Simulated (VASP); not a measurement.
Output of a VASP run:

**OSZICAR**
```
       N       E                     dE             d eps       ncg     rms          rms(c)
DAV:   1     0.861323789336E+03    0.86132E+03   -0.26785E+04  3532   0.201E+03
DAV:   2     0.121634364741E+03   -0.73969E+03   -0.72327E+03  3468   0.599E+02
DAV:   3    -0.292883417380E+02   -0.15092E+03   -0.14508E+03  3516   0.232E+02
DAV:   4    -0.404352495305E+02   -0.11147E+02   -0.10845E+02  3884   0.708E+01
DAV:   5    -0.407557274502E+02   -0.32048E+00   -0.31884E+00  4100   0.115E+01    0.181E+01
DAV:   6    -0.472621931349E+02   -0.65065E+01   -0.66460E+01  4126   0.768E+01    0.271E+01
DAV:   7    -0.378288015239E+02    0.94334E+01   -0.22340E+01  3908   0.548E+01    0.470E+00
DAV:   8    -0.378477703964E+02   -0.18969E-01   -0.46041E+00  4332   0.145E+01    0.436E+00
DAV:   9    -0.378845346833E+02   -0.36764E-01   -0.11161E+00  3894   0.166E+01    0.455E+00
DAV:  10    -0.376996252747E+02    0.18491E+00   -0.50240E-01  3808   0.124E+01    0.682E-01
DAV:  11    -0.377066143517E+02   -0.69891E-02   -0.98528E-02  3734   0.206E+00    0.460E-01
DAV:  12    -0.377056090331E+02    0.10053E-02   -0.22004E-02  3842   0.164E+00    0.392E-01
DAV:  13    -0.377042060408E+02    0.14030E-02   -0.42964E-03  4428   0.879E-01    0.123E-01
DAV:  14    -0.377043062837E+02   -0.10024E-03   -0.99785E-04  4906   0.242E-01    0.111E-01
DAV:  15    -0.377042299674E+02    0.76316E-04   -0.36201E-04  3734   0.242E-01    0.333E-02
DAV:  16    -0.377042296030E+02    0.36441E-06   -0.58074E-05  4408   0.875E-02    0.195E-02
DAV:  17    -0.377042286599E+02    0.94316E-06   -0.57931E-06  2950   0.208E-02
   1 F= -.37704229E+02 E0= -.37657338E+02  d E =-.937823E-01  mag=    -0.0000     0.0000    -0.0000
```

### OUTCAR
```
------------------------ aborting loop because EDIFF is reached ----------------------------------------
  FORCE on cell =-STRESS in cart. coord.  units (eV):
  Direction    XX          YY          ZZ          XY          YZ          ZX
  --------------------------------------------------------------------------------------
  Total       -1.6169416     -1.1068176     -2.6790545      0.0000000      0.0000000      0.1417926
  in kB      -20.8556757    -14.2759811    -34.5550453      0.0000000      0.0000000      1.8288728
  external PRESSURE =     -23.2289007 kB  Pullay stress =       0.0000000 kB
  volume of cell :      124.22
      direct lattice vectors                 reciprocal lattice vectors
     6.105075000 -2.027285000  0.000000000     0.081899076 -0.246635278  0.021991680
     6.105075000  2.027285000  0.000000000     0.081899076  0.246635278  0.021991680
    -1.347486000  0.000000000  5.018164000     0.000000000  0.000000000  0.199276070
 POSITION                                       TOTAL-FORCE (eV/Angst)
 -----------------------------------------------------------------------------------
      0.00000      0.00000      0.00000        -0.000000     -0.000000      0.000000
      8.68057      0.00000      3.32985         0.040284      0.000000     -0.017897
      2.18209      0.00000      1.68831        -0.040284      0.000000      0.017897
      6.56961      0.00000      1.57355         0.075995      0.000000     -0.072808
      4.29305      0.00000      3.44462        -0.075995      0.000000      0.072808
      9.85597      0.00000      0.94060         0.073878      0.000000      0.052370
      1.00670      0.00000      4.07756        -0.073878      0.000000     -0.052370
 -----------------------------------------------------------------------------------
    total drift:                                0.000000     -0.000000      0.000000
  FREE ENERGIE OF THE ION-ELECTRON SYSTEM (eV)
  ---------------------------------------------------
  free  energy   TOTEN  =       -37.7042286599 eV

  energy  without entropy=      -37.6104463892  energy(sigma->0) =      -37.65733752

 total charge

# of ion       s       p       d       tot
------------------------------------------
    1        0.447   0.473   8.439   9.358
    2        0.428   0.462   8.440   9.330
    3        0.428   0.462   8.440   9.330
    4        1.151   1.149  10.030  12.329
    5        1.151   1.149  10.030  12.329
    6        1.155   1.159  10.032  12.346
    7        1.155   1.159  10.032  12.346
--------------------------------------------------
tot          5.913   6.011  65.444  77.368

 magnetization (x)

# of ion       s       p       d       tot
------------------------------------------
    1        0.000   0.000   0.000   0.000
    2        0.000   0.000   0.000   0.000
    3        0.000   0.000   0.000   0.000
    4        0.000   0.000   0.000   0.000
    5        0.000   0.000   0.000   0.000
    6        0.000   0.000   0.000   0.000
    7        0.000   0.000   0.000   0.000
--------------------------------------------------
tot          0.000   0.000   0.000   0.000

 magnetization (y)

# of ion       s       p       d       tot
------------------------------------------
    1       -0.000   0.000  -0.000  -0.000
    2       -0.000   0.000   0.000   0.000
    3       -0.000   0.000   0.000   0.000
    4       -0.000  -0.000  -0.000  -0.000
    5       -0.000  -0.000  -0.000  -0.000
    6        0.000  -0.000  -0.000  -0.000
    7        0.000  -0.000  -0.000  -0.000
--------------------------------------------------
tot         -0.000  -0.000   0.000   0.000
...
```
(Selected blocks of OUTCAR.)

### POSCAR
```
Ni3Sn4
1
    6.1050750000    -2.0272850000     0.0000000000
    6.1050750000     2.0272850000     0.0000000000
   -1.3474860000     0.0000000000     5.0181640000
Ni Sn
3 4
Direct
  0.0000000000   0.0000000000   0.0000000000
  0.7841600000   0.7841600000   0.6635600000
  0.2158400000   0.2158400000   0.3364400000
  0.5726500000   0.5726500000   0.3135700000
  0.4273500000   0.4273500000   0.6864300000
  0.8278800000   0.8278800000   0.1874400000
  0.1721200000   0.1721200000   0.8125600000
```

Task: Write an INCAR and KPOINTS that could have produced this output.

Result: This is not unique; one that fits is the input of the run itself, PBEsol GGA with spin-orbit coupling, plane waves, VASP's PBE PAW potentials (set 64).

**INCAR**
```
LNONCOLLINEAR=.TRUE.
LREAL=.FALSE.   # projection in real space or not
ENCUT=300   # plane-wave cut-off (eV)
ALGO=Normal
LSORBIT=.TRUE.
PREC=Accurate
EDIFF=1E-6   # SCF stop (eV)
LWAVE=.FALSE.
SYSTEM=Ni3Sn4
NELM=100   # most electronic steps
SIGMA=0.1   # width (eV)
LORBIT=11   # lm-projected
MAGMOM=21*0.0
LMAXMIX=4   # l cut-off of mixed one-centre charges
LASPH=.TRUE.   # aspherical one-centre terms
GGA_COMPAT=.FALSE.
ISIF=2
ISMEAR=-1   # Fermi-Dirac
LCHARG=.FALSE.
GGA=PS   # PBEsol
```

KPOINTS:
```
kpoints
0
G
 4 4 3
0 0 0
```

POTCAR, in this order: Ni Sn_d (PBE.64 set). Program: vasp_ncl.

At this cut-off the stress carries a Pulay error, which pulls relaxed volumes low.

The structure comes from a computed database's Ni3Sn4 entry; how it stands against other phases isn't given here. The cell was not relaxed at this level. The k-mesh is coarse (spacing up to 0.42 per Å, 2π included), so the numbers may not be converged in it. The run is one of a series of settings (GGA_COMPAT = .FALSE., LNONCOLLINEAR = .TRUE., LSORBIT = .TRUE., MAGMOM = 0.0 0.0 0.0 0.0 0.0 0.0 0.0 0.0 0.0 0.0 0.0 0.0 0.0 0.0 0.0 0.0 0.0 0.0 0.0 0.0 0.0, program vasp_ncl against the base run), some of them coarse on purpose.
